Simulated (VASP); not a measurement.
These are LDA (Ceperley-Alder, Perdew-Zunger), VASP's LDA PAW potentials (set 64) (plane waves; VASP 6.6.1) values and carry that method's errors.

The input files of a VASP run:

File KPOINTS:
```
Regular mesh
0
gamma
  6 6 3
```

### INCAR
```
SYSTEM = CdI2
PREC = Accurate
ENCUT = 300
EDIFF = 1E-6
NELM = 100
ALGO = Normal
LREAL = .FALSE.
LASPH = .TRUE.
ISMEAR = -1
SIGMA = 0.05
LMAXMIX = 4
LWAVE = .FALSE.
LCHARG = .FALSE.
ISIF = 2
```

POSCAR:
```
CdI2
1
    2.0712400000    -3.5874930000     0.0000000000
    2.0712400000     3.5874930000     0.0000000000
    0.0000000000     0.0000000000     6.7022200000
Cd I
1 2
Direct
  0.0000000000   0.0000000000   0.0000000000
  0.3333330000   0.6666670000   0.2490000000
  0.6666670000   0.3333330000   0.7510000000
```

POTCAR, in this order: Cd I (LDA.64 set). Program: vasp_std.

At this cut-off the stress carries a Pulay error, which pulls relaxed volumes low.

Task: What does the run give for the energy per atom (σ→0), pressure?

Result: 
```
Quantity                        Value
---------------------  --------------
energy per atom (σ→0)  -2.386 eV/atom
pressure                     1.08 GPa
```

OSZICAR:
```
...
DAV:   5    -0.746302663097E+01   -0.22575E-03   -0.22575E-03   708   0.286E-01    0.841E+00
DAV:   6    -0.719181510284E+01    0.27121E+00   -0.60643E-01   615   0.890E+00    0.655E+00
DAV:   7    -0.716289328693E+01    0.28922E-01   -0.25059E-01   643   0.348E+00    0.161E+00
DAV:   8    -0.715851736152E+01    0.43759E-02   -0.43498E-02   602   0.240E+00    0.497E-01
DAV:   9    -0.715826856914E+01    0.24879E-03   -0.25297E-03   676   0.503E-01    0.179E-01
DAV:  10    -0.715824317418E+01    0.25395E-04   -0.20003E-04   711   0.821E-02    0.416E-02
DAV:  11    -0.715824399000E+01   -0.81582E-06   -0.75019E-06   657   0.287E-02
   1 F= -.71582440E+01 E0= -.71582440E+01  d E =-.524825E-10
```

The structure is a typed CdI2 crystal (P-3m1). The cell was not relaxed at this level. The run is one of a series of settings (GGA removed, POTCAR Cd I (LDA.64 set) against the base run), some of them coarse on purpose.
